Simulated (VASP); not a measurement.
Method: PBE GGA, VASP's PBE PAW potentials (set 64) (plane waves; VASP).

VASP ran on this input.

File KPOINTS:
```
Automatic mesh
0
Gamma
1 1 1
0 0 0
```

### POSCAR
```
Ga32As31C
1.0
 11.5222104216   0.0000000000   0.0000000000
  0.0000000000  11.5222104216   0.0000000000
  0.0000000000   0.0000000000  11.5222104216
Ga As C
32 31 1
Cart
  5.7611052108   0.0000000000   0.0000000000
  8.6416578162   2.8805526054   0.0000000000
  8.6416578162   0.0000000000   2.8805526054
  0.0000000000   0.0000000000   0.0000000000
  2.8805526054   2.8805526054   0.0000000000
  5.7611052108   5.7611052108   0.0000000000
  8.6416578162   8.6416578162   0.0000000000
  2.8805526054   0.0000000000   2.8805526054
  5.7817414897   2.9306972652   2.8944944800
  8.5911559679   5.7174936444   2.8875120205
  5.7611052108   0.0000000000   5.7611052108
  8.5982997384   2.8583377837   5.7188647874
  8.6416578162   0.0000000000   8.6416578162
  0.0000000000   5.7611052108   0.0000000000
  2.8805526054   8.6416578162   0.0000000000
  0.0000000000   2.8805526054   2.8805526054
  2.8805526054   5.7611052108   2.8805526054
  5.7611052108   8.6416578162   2.8805526054
  0.0000000000   0.0000000000   5.7611052108
  2.8805526054   2.8805526054   5.7611052108
  5.7397775993   5.7651725511   5.7217683844
  8.6416578162   8.6416578162   5.7611052108
  2.8805526054   0.0000000000   8.6416578162
  5.7611052108   2.8805526054   8.6416578162
  8.6416578162   5.7611052108   8.6416578162
  0.0000000000   8.6416578162   2.8805526054
  0.0000000000   5.7611052108   5.7611052108
  2.8805526054   8.6416578162   5.7611052108
  0.0000000000   2.8805526054   8.6416578162
  2.8805526054   5.7611052108   8.6416578162
  5.7611052108   8.6416578162   8.6416578162
  0.0000000000   8.6416578162   8.6416578162
  7.2013815135   1.4402763027   1.4402763027
 10.0819341189   4.3208289081   1.4402763027
 10.0819341189   1.4402763027   4.3208289081
  1.4402763027   1.4402763027   1.4402763027
  4.3208289081   4.3208289081   1.4402763027
  7.2013815135   7.2013815135   1.4402763027
 10.0819341189  10.0819341189   1.4402763027
  4.3208289081   1.4402763027   4.3208289081
 10.0819341189   7.2013815135   4.3208289081
  7.2013815135   1.4402763027   7.2013815135
 10.0819341189   4.3208289081   7.2013815135
 10.0819341189   1.4402763027  10.0819341189
  1.4402763027   7.2013815135   1.4402763027
  4.3208289081  10.0819341189   1.4402763027
  1.4402763027   4.3208289081   4.3208289081
  4.3208289081   7.2013815135   4.3208289081
  7.2013815135  10.0819341189   4.3208289081
  1.4402763027   1.4402763027   7.2013815135
  4.3208289081   4.3208289081   7.2013815135
  7.2013815135   7.2013815135   7.2013815135
 10.0819341189  10.0819341189   7.2013815135
  4.3208289081   1.4402763027  10.0819341189
  7.2013815135   4.3208289081  10.0819341189
 10.0819341189   7.2013815135  10.0819341189
  1.4402763027  10.0819341189   4.3208289081
  1.4402763027   7.2013815135   7.2013815135
  4.3208289081  10.0819341189   7.2013815135
  1.4402763027   4.3208289081  10.0819341189
  4.3208289081   7.2013815135  10.0819341189
  7.2013815135  10.0819341189  10.0819341189
  1.4402763027  10.0819341189  10.0819341189
  7.1522623305   4.2840730569   4.3356464707
```

### INCAR
```
EDIFF = 1E-5   # SCF stop (eV)
GGA = PE
NELMIN = 4
SIGMA = 0.05   # width (eV)
IBRION = 2
NSW = 60   # most ionic steps
ISMEAR = 0   # Gaussian
SYSTEM = Ga32As31C
ENCUT = 400   # plane-wave cut-off (eV)
ISYM = 0
LCHARG = .FALSE.
LMAXMIX = 4   # l cut-off of mixed one-centre charges
EDIFFG = -0.03   # ionic stop
ISIF = 2
PREC = Normal
LASPH = .TRUE.
LWAVE = .TRUE.
ALGO = Fast
LREAL = Auto
NELM = 100
NELECT = 256.0
```

POTCAR, in this order: Ga As C (PBE.64 set). Program: vasp_gam.

Output of the run:

**OUTCAR**
```
 ion  position               nearest neighbor table
   1  0.500  0.000  0.000-  33 2.49  46 2.49  54 2.49  62 2.49
   2  0.750  0.250  0.000-  33 2.49  34 2.49  44 2.49  55 2.49
   3  0.750  0.000  0.250-  33 2.49  35 2.49  39 2.49  49 2.49
   4  0.000  0.000  0.000-  36 2.49  39 2.49  44 2.49  63 2.49
   5  0.250  0.250  0.000-  36 2.49  37 2.49  54 2.49  60 2.49
   6  0.500  0.500  0.000-  37 2.49  38 2.49  55 2.49  61 2.49
   7  0.750  0.750  0.000-  38 2.49  39 2.49  56 2.49  62 2.49
   8  0.250  0.000  0.250-  36 2.49  40 2.49  46 2.49  57 2.49
   9  0.502  0.254  0.251-  64 2.41  37 2.49  33 2.52  40 2.53
  10  0.746  0.496  0.251-  64 2.49  38 2.50  34 2.50  41 2.55
  11  0.500  0.000  0.500-  40 2.49  42 2.49  49 2.49  59 2.49
  12  0.746  0.248  0.496-  64 2.46  42 2.48  35 2.48  43 2.56
  13  0.750  0.000  0.750-  42 2.49  44 2.49  53 2.49  62 2.49
  14  0.000  0.500  0.000-  34 2.49  45 2.49  56 2.49  60 2.49
  15  0.250  0.750  0.000-  45 2.49  46 2.49  61 2.49  63 2.49
  16  0.000  0.250  0.250-  34 2.49  35 2.49  36 2.49  47 2.49
  17  0.250  0.500  0.250-  37 2.49  45 2.49  47 2.49  48 2.49
  18  0.500  0.750  0.250-  38 2.49  46 2.49  48 2.49  49 2.49
  19  0.000  0.000  0.500-  35 2.49  50 2.49  53 2.49  57 2.49
  20  0.250  0.250  0.500-  40 2.49  47 2.49  50 2.49  51 2.49
  21  0.498  0.500  0.497-  48 2.46  64 2.47  51 2.51  52 2.53
  22  0.750  0.750  0.500-  41 2.49  49 2.49  52 2.49  53 2.49
  23  0.250  0.000  0.750-  50 2.49  54 2.49  59 2.49  63 2.49
  24  0.500  0.250  0.750-  42 2.49  51 2.49  54 2.49  55 2.49
  25  0.750  0.500  0.750-  43 2.49  52 2.49  55 2.49  56 2.49
  26  0.000  0.750  0.250-  39 2.49  41 2.49  45 2.49  57 2.49
  27  0.000  0.500  0.500-  41 2.49  43 2.49  47 2.49  58 2.49
  28  0.250  0.750  0.500-  48 2.49  57 2.49  58 2.49  59 2.49
  29  0.000  0.250  0.750-  43 2.49  44 2.49  50 2.49  60 2.49
  30  0.250  0.500  0.750-  51 2.49  58 2.49  60 2.49  61 2.49
  31  0.500  0.750  0.750-  52 2.49  59 2.49  61 2.49  62 2.49
  32  0.000  0.750  0.750-  53 2.49  56 2.49  58 2.49  63 2.49
  33  0.625  0.125  0.125-   1 2.49   2 2.49   3 2.49   9 2.52
  34  0.875  0.375  0.125-   2 2.49  14 2.49  16 2.49  10 2.50
  35  0.875  0.125  0.375-  12 2.48   3 2.49  16 2.49  19 2.49
  36  0.125  0.125  0.125-   4 2.49   5 2.49   8 2.49  16 2.49
  37  0.375  0.375  0.125-   9 2.49   6 2.49   5 2.49  17 2.49
  38  0.625  0.625  0.125-   6 2.49   7 2.49  18 2.49  10 2.50
  39  0.875  0.875  0.125-   3 2.49   4 2.49   7 2.49  26 2.49
  40  0.375  0.125  0.375-   8 2.49  11 2.49  20 2.49   9 2.53
  41  0.875  0.625  0.375-  22 2.49  26 2.49  27 2.49  10 2.55
  42  0.625  0.125  0.625-  12 2.48  11 2.49  13 2.49  24 2.49
  43  0.875  0.375  0.625-  25 2.49  27 2.49  29 2.49  12 2.56
  44  0.875  0.125  0.875-   2 2.49   4 2.49  13 2.49  29 2.49
  45  0.125  0.625  0.125-  14 2.49  15 2.49  17 2.49  26 2.49
  46  0.375  0.875  0.125-   1 2.49   8 2.49  15 2.49  18 2.49
  47  0.125  0.375  0.375-  16 2.49  17 2.49  20 2.49  27 2.49
  48  0.375  0.625  0.375-  21 2.46  18 2.49  17 2.49  28 2.49
  49  0.625  0.875  0.375-   3 2.49  11 2.49  18 2.49  22 2.49
  50  0.125  0.125  0.625-  19 2.49  20 2.49  23 2.49  29 2.49
  51  0.375  0.375  0.625-  20 2.49  24 2.49  30 2.49  21 2.51
  52  0.625  0.625  0.625-  22 2.49  25 2.49  31 2.49  21 2.53
  53  0.875  0.875  0.625-  13 2.49  19 2.49  22 2.49  32 2.49
  54  0.375  0.125  0.875-   1 2.49   5 2.49  23 2.49  24 2.49
  55  0.625  0.375  0.875-   2 2.49   6 2.49  24 2.49  25 2.49
  56  0.875  0.625  0.875-   7 2.49  14 2.49  25 2.49  32 2.49
  57  0.125  0.875  0.375-   8 2.49  19 2.49  26 2.49  28 2.49
  58  0.125  0.625  0.625-  27 2.49  28 2.49  30 2.49  32 2.49
  59  0.375  0.875  0.625-  11 2.49  23 2.49  28 2.49  31 2.49
  60  0.125  0.375  0.875-   5 2.49  14 2.49  29 2.49  30 2.49
  61  0.375  0.625  0.875-   6 2.49  15 2.49  30 2.49  31 2.49
  62  0.625  0.875  0.875-   1 2.49   7 2.49  13 2.49  31 2.49
  63  0.125  0.875  0.875-   4 2.49  15 2.49  23 2.49  32 2.49
  64  0.621  0.372  0.376-   9 2.41  12 2.46  21 2.47  10 2.49
 Subroutine IBZKPT returns following result:
 Found      1 irreducible k-points:

 Following reciprocal coordinates:
            Coordinates               Weight
  0.000000  0.000000  0.000000      1.000000
   k-points           NKPTS =      1   k-points in BZ     NKDIM =      1   number of bands    NBANDS=    161
   number of dos      NEDOS =    301   number of ions     NIONS =     64
   total plane-waves  NPLWV = 175616
   dimension x,y,z NGX =    56 NGY =   56 NGZ =   56
...
```

File OSZICAR:
```
...
RMM:   2    -0.258118463517E+03   -0.49631E-01   -0.12161E+00   322   0.178E+00    0.919E-01
RMM:   3    -0.258108579108E+03    0.98844E-02   -0.20641E-01   331   0.670E-01    0.336E-01
RMM:   4    -0.258111360586E+03   -0.27815E-02   -0.51499E-02   346   0.287E-01    0.181E-01
RMM:   5    -0.258111943810E+03   -0.58322E-03   -0.73004E-03   335   0.127E-01    0.778E-02
RMM:   6    -0.258112130129E+03   -0.18632E-03   -0.15326E-03   339   0.632E-02    0.310E-02
RMM:   7    -0.258112167741E+03   -0.37612E-04   -0.34834E-04   341   0.281E-02    0.150E-02
RMM:   8    -0.258112176871E+03   -0.91293E-05   -0.65455E-05   258   0.143E-02
   3 F= -.25811218E+03 E0= -.25807674E+03  d E =-.165057E+01
       N       E                     dE             d eps       ncg     rms          rms(c)
DAV:   1    -0.258132765547E+03   -0.20598E-01   -0.10776E+00   372   0.181E+00    0.570E-01
RMM:   2    -0.258140031684E+03   -0.72661E-02   -0.12741E-01   323   0.567E-01    0.316E-01
RMM:   3    -0.258138666411E+03    0.13653E-02   -0.16715E-02   333   0.204E-01    0.124E-01
RMM:   4    -0.258138671133E+03   -0.47222E-05   -0.50231E-03   330   0.927E-02    0.517E-02
RMM:   5    -0.258138745537E+03   -0.74404E-04   -0.11809E-03   352   0.412E-02    0.318E-02
RMM:   6    -0.258138746348E+03   -0.81035E-06   -0.12196E-04   283   0.188E-02    0.149E-02
RMM:   7    -0.258138752795E+03   -0.64473E-05   -0.44992E-05   245   0.104E-02
   4 F= -.25813875E+03 E0= -.25810099E+03  d E =-.167714E+01
       N       E                     dE             d eps       ncg     rms          rms(c)
DAV:   1    -0.258297161213E+03   -0.15841E+00   -0.17972E+01   322   0.844E+00    0.142E+00
RMM:   2    -0.258385665002E+03   -0.88504E-01   -0.10614E+00   322   0.193E+00    0.541E-01
RMM:   3    -0.258397359021E+03   -0.11694E-01   -0.16405E-01   339   0.753E-01    0.381E-01
RMM:   4    -0.258395830272E+03    0.15287E-02   -0.34675E-02   323   0.317E-01    0.138E-01
RMM:   5    -0.258395612948E+03    0.21732E-03   -0.55111E-03   343   0.136E-01    0.988E-02
RMM:   6    -0.258395656365E+03   -0.43417E-04   -0.32082E-03   326   0.806E-02    0.542E-02
RMM:   7    -0.258395542916E+03    0.11345E-03   -0.64981E-04   322   0.409E-02    0.146E-02
RMM:   8    -0.258395560221E+03   -0.17305E-04   -0.20709E-04   310   0.220E-02    0.149E-02
RMM:   9    -0.258395552727E+03    0.74932E-05   -0.30736E-05   223   0.910E-03
   5 F= -.25839555E+03 E0= -.25835526E+03  d E =-.256800E+00
       N       E                     dE             d eps       ncg     rms          rms(c)
DAV:   1    -0.258401034572E+03   -0.54744E-02   -0.10097E+00   354   0.204E+00    0.335E-01
RMM:   2    -0.258406121815E+03   -0.50872E-02   -0.61194E-02   322   0.465E-01    0.138E-01
RMM:   3    -0.258406663451E+03   -0.54164E-03   -0.89052E-03   336   0.180E-01    0.843E-02
RMM:   4    -0.258406584078E+03    0.79373E-04   -0.17033E-03   324   0.740E-02    0.277E-02
RMM:   5    -0.258406588813E+03   -0.47350E-05   -0.31422E-04   329   0.312E-02    0.208E-02
RMM:   6    -0.258406590326E+03   -0.15130E-05   -0.10423E-04   285   0.162E-02    0.956E-03
RMM:   7    -0.258406588339E+03    0.19862E-05   -0.30691E-05   229   0.833E-03
   6 F= -.25840659E+03 E0= -.25836560E+03  d E =-.267836E+00
       N       E                     dE             d eps       ncg     rms          rms(c)
DAV:   1    -0.258503790452E+03   -0.97200E-01   -0.63704E+00   322   0.469E+00    0.943E-01
RMM:   2    -0.258540422451E+03   -0.36632E-01   -0.46290E-01   322   0.123E+00    0.361E-01
RMM:   3    -0.258545282695E+03   -0.48602E-02   -0.67837E-02   333   0.480E-01    0.217E-01
RMM:   4    -0.258545008710E+03    0.27399E-03   -0.11228E-02   324   0.193E-01    0.798E-02
RMM:   5    -0.258545243278E+03   -0.23457E-03   -0.27226E-03   344   0.890E-02    0.468E-02
RMM:   6    -0.258545267847E+03   -0.24569E-04   -0.48043E-04   333   0.382E-02    0.195E-02
RMM:   7    -0.258545277739E+03   -0.98920E-05   -0.11575E-04   307   0.196E-02    0.777E-03
RMM:   8    -0.258545279356E+03   -0.16168E-05   -0.28539E-05   217   0.930E-03
   7 F= -.25854528E+03 E0= -.25850537E+03  d E =-.138691E+00
       N       E                     dE             d eps       ncg     rms          rms(c)
DAV:   1    -0.258548108659E+03   -0.28309E-02   -0.33378E-01   364   0.108E+00    0.213E-01
RMM:   2    -0.258550056827E+03   -0.19482E-02   -0.24686E-02   322   0.282E-01    0.813E-02
RMM:   3    -0.258550311280E+03   -0.25445E-03   -0.36211E-03   332   0.111E-01    0.468E-02
RMM:   4    -0.258550302349E+03    0.89305E-05   -0.64969E-04   326   0.451E-02    0.174E-02
RMM:   5    -0.258550314094E+03   -0.11745E-04   -0.13795E-04   314   0.198E-02    0.115E-02
RMM:   6    -0.258550315267E+03   -0.11734E-05   -0.24405E-05   214   0.872E-03
   8 F= -.25855032E+03 E0= -.25851072E+03  d E =-.143727E+00
       N       E                     dE             d eps       ncg     rms          rms(c)
DAV:   1    -0.258572000678E+03   -0.21687E-01   -0.70087E-01   354   0.169E+00    0.340E-01
RMM:   2    -0.258574759318E+03   -0.27586E-02   -0.50261E-02   323   0.414E-01    0.138E-01
RMM:   3    -0.258575287208E+03   -0.52789E-03   -0.91018E-03   344   0.164E-01    0.790E-02
RMM:   4    -0.258575212067E+03    0.75141E-04   -0.96270E-04   322   0.599E-02    0.290E-02
RMM:   5    -0.258575237297E+03   -0.25230E-04   -0.31288E-04   331   0.312E-02    0.145E-02
RMM:   6    -0.258575237807E+03   -0.50969E-06   -0.10211E-04   298   0.145E-02    0.718E-03
RMM:   7    -0.258575238922E+03   -0.11153E-05   -0.15458E-05   198   0.733E-03
   9 F= -.25857524E+03 E0= -.25853500E+03  d E =-.249237E-01
       N       E                     dE             d eps       ncg     rms          rms(c)
DAV:   1    -0.258575734614E+03   -0.49681E-03   -0.23061E-02   388   0.306E-01    0.630E-02
RMM:   2    -0.258575827933E+03   -0.93318E-04   -0.16739E-03   323   0.755E-02    0.252E-02
RMM:   3    -0.258575845416E+03   -0.17484E-04   -0.30469E-04   348   0.299E-02    0.146E-02
RMM:   4    -0.258575842573E+03    0.28439E-05   -0.32851E-05   221   0.110E-02
  10 F= -.25857584E+03 E0= -.25853549E+03  d E =-.255273E-01
       N       E                     dE             d eps       ncg     rms          rms(c)
DAV:   1    -0.258579532348E+03   -0.36869E-02   -0.40939E-01   338   0.125E+00    0.219E-01
RMM:   2    -0.258581762701E+03   -0.22304E-02   -0.26671E-02   323   0.304E-01    0.793E-02
RMM:   3    -0.258582104097E+03   -0.34140E-03   -0.41101E-03   336   0.121E-01    0.490E-02
RMM:   4    -0.258582085270E+03    0.18828E-04   -0.62989E-04   324   0.482E-02    0.180E-02
RMM:   5    -0.258582095303E+03   -0.10033E-04   -0.13790E-04   320   0.215E-02    0.122E-02
RMM:   6    -0.258582096608E+03   -0.13048E-05   -0.32223E-05   229   0.101E-02
  11 F= -.25858210E+03 E0= -.25854150E+03  d E =-.625404E-02
       N       E                     dE             d eps       ncg     rms          rms(c)
DAV:   1    -0.258582178146E+03   -0.82843E-04   -0.13642E-02   372   0.228E-01    0.399E-02
RMM:   2    -0.258582252449E+03   -0.74303E-04   -0.88548E-04   322   0.550E-02    0.144E-02
RMM:   3    -0.258582266054E+03   -0.13605E-04   -0.14872E-04   309   0.223E-02    0.939E-03
RMM:   4    -0.258582265494E+03    0.56033E-06   -0.21472E-05   214   0.885E-03
  12 F= -.25858227E+03 E0= -.25854165E+03  d E =-.642292E-02
       N       E                     dE             d eps       ncg     rms          rms(c)
DAV:   1    -0.258582884169E+03   -0.61812E-03   -0.79251E-02   338   0.565E-01    0.916E-02
RMM:   2    -0.258583223363E+03   -0.33919E-03   -0.43349E-03   323   0.122E-01    0.315E-02
RMM:   3    -0.258583281627E+03   -0.58264E-04   -0.70691E-04   342   0.486E-02    0.192E-02
RMM:   4    -0.258583280741E+03    0.88576E-06   -0.92169E-05   304   0.186E-02
  13 F= -.25858328E+03 E0= -.25854267E+03  d E =-.101525E-02
```

OUTCAR:
```
------------------------ aborting loop because EDIFF is reached ----------------------------------------
  FORCE on cell =-STRESS in cart. coord.  units (eV):
  Direction    XX          YY          ZZ          XY          YZ          ZX
  --------------------------------------------------------------------------------------
  Total        3.8249871      3.8214034      3.8129391     -0.0922478     -0.0996723     -0.0296363
  in kB        4.0062048      4.0024514      3.9935861     -0.0966182     -0.1043945     -0.0310404
  external PRESSURE =       4.0007474 kB  Pullay stress =       0.0000000 kB
  volume of cell :     1529.70
      direct lattice vectors                 reciprocal lattice vectors
    11.522210422  0.000000000  0.000000000     0.086788903  0.000000000  0.000000000
     0.000000000 11.522210422  0.000000000     0.000000000  0.086788903  0.000000000
     0.000000000  0.000000000 11.522210422     0.000000000  0.000000000  0.086788903
  FREE ENERGIE OF THE ION-ELECTRON SYSTEM (eV)
  ---------------------------------------------------
  free  energy   TOTEN  =      -258.5832807413 eV

  energy  without entropy=     -258.5020574295  energy(sigma->0) =     -258.54266909

 reached required accuracy - stopping structural energy minimisation
```
(Selected blocks of OUTCAR.)

CONTCAR:
```
Ga32As31C
   1.00000000000000
    11.5222104216000005    0.0000000000000000    0.0000000000000000
     0.0000000000000000   11.5222104216000005    0.0000000000000000
     0.0000000000000000    0.0000000000000000   11.5222104216000005
  Ga              As              C
    32    31     1
Direct
     0.5012075337108031    0.0027183135400543    0.0025348172168141
     0.7499694674179551    0.2498954179876808    0.0024121256140100
     0.7499737073061713    0.0023743644315572    0.2497612271151874
     0.9999091262914046    0.0001352289228621    0.0000809538837958
     0.2524661224489679    0.2512173872990859    0.0024867307810526
     0.4998528177713255    0.5000486532267637    0.0022381451968952
     0.7488677644049790    0.7471443573093979    0.0025282683172471
     0.2523324981601156    0.0024235841910194    0.2509974496394791
     0.5199993599370482    0.2704836908101382    0.2705613438300907
     0.7285705162287516    0.4788720016532677    0.2706138879202302
     0.4997361948292768    0.0021731907905204    0.4999777624090594
     0.7285682523592347    0.2701190737307574    0.4791903518356717
     0.7488767686396953    0.0023068160749395    0.7474724683376072
     0.9970699208995404    0.4988430876432803    0.0025464647385523
     0.2500946084179643    0.7499620081172944    0.0000643145724419
     0.9973993487493514    0.2500208952002979    0.2499239827867022
     0.2521243398959954    0.5001301142008494    0.2497472078525055
     0.4999161008616848    0.7476663329035849    0.2498031706691950
     0.9971540273152023    0.0026870433223387    0.4988003465071206
     0.2521637095551940    0.2498921940860111    0.5000382937021289
     0.5198726495466447    0.4792855641678468    0.4791736873115103
     0.7499384340040099    0.7472937171391946    0.4999219796070005
     0.2501039678804820    0.0001922351737062    0.7498801582257687
     0.4998861987051232    0.2500494842599475    0.7475517622327686
     0.7498917707346215    0.4998637694381887    0.7472647515922698
     0.9970682919477341    0.7471658129518817    0.2511569327255713
     0.9972217199509937    0.4998432155824452    0.4998668353819459
     0.2522114352925527    0.7474718870509963    0.4988062138163253
     0.9971556310764259    0.2511448963249286    0.7472102485417242
     0.2522185795682890    0.4989899678833035    0.7475343315390892
     0.5011887076072156    0.7472994784711625    0.7471963661711111
     0.9998533095260009    0.7498647263845174    0.7498189443425763
     0.6232871496633149    0.1308918772482876    0.1308725993536363
     0.8689417989761713    0.3766024407865061    0.1308939119181768
     0.8690051366401204    0.1308355112402091    0.3765262749554145
     0.1251683660639377    0.1255476028545084    0.1254736266812953
     0.3805932155580649    0.3735035041610657    0.1306493086773027
     0.6264699375524587    0.6191237515113490    0.1307905049559838
     0.8745066905810713    0.8747067597904830    0.1253779366134573
     0.3804787405753463    0.1305456695817711    0.3733835922671654
     0.8687837321735844    0.6188256782318868    0.3731943997602015
     0.6263725276439728    0.1304158425340230    0.6194185253181949
     0.8688068463918872    0.3729260082079793    0.6188645938405429
     0.8745143037384534    0.1254197224065157    0.8747735122836606
     0.1245862617086296    0.6245838494500311    0.1253507452443065
     0.3754814459776175    0.8753247191438344    0.1254042969992743
     0.1249274900448063    0.3750114700035911    0.3749765783924339
     0.3804577383110588    0.6194564547965969    0.3764257711273425
     0.6250081147138087    0.8749717817634197    0.3749742507937932
     0.1246497198966290    0.1254170870483801    0.6245770086903260
     0.3804512375950983    0.3766467720911287    0.6193951456626515
     0.6231628750233892    0.6189939749069054    0.6189790112085647
     0.8744845990681043    0.8751313184670537    0.6244650249754127
     0.3754412303058777    0.1255310103054878    0.8752612538814212
     0.6250100615676512    0.3749946954462076    0.8750149423369759
     0.8744289827258953    0.6244242141416834    0.8750442098177557
     0.1247465094806707    0.8750035086859923    0.3749909220612411
     0.1249844704839360    0.6244549620218172    0.6244466221035621
     0.3753153150910626    0.8746836989597212    0.6245729863790476
     0.1247733727621214    0.3749825220775119    0.8750320737851797
     0.3754117749706229    0.6246035007767980    0.8747141397022469
     0.6249704577152208    0.8748870295967410    0.8750666499822580
     0.1250134339523656    0.8750366897622704    0.8749836071200993
     0.6244345820062940    0.3747398617304141    0.3749644486976279
```

At this cut-off the stress carries a Pulay error, which pulls relaxed volumes low. The cell is charged, with a uniform compensating background. The supercell is sampled at Γ alone, which is coarse: total energies, pressure and levels can be off, energies of defects by several tenths of an eV.

The cell is a supercell with a defect, built from GaAs (zinc blende): C_As, charge -1. The run is not spin-polarised, so no state with unpaired spins was tried. PBE all but closes the gap in this cell, and the smearing of 0.05 eV leaves about one electron in the lowest conduction level and as much missing from the top of the valence band, so this is not the cleanly filled valence band expected of the ionised acceptor.
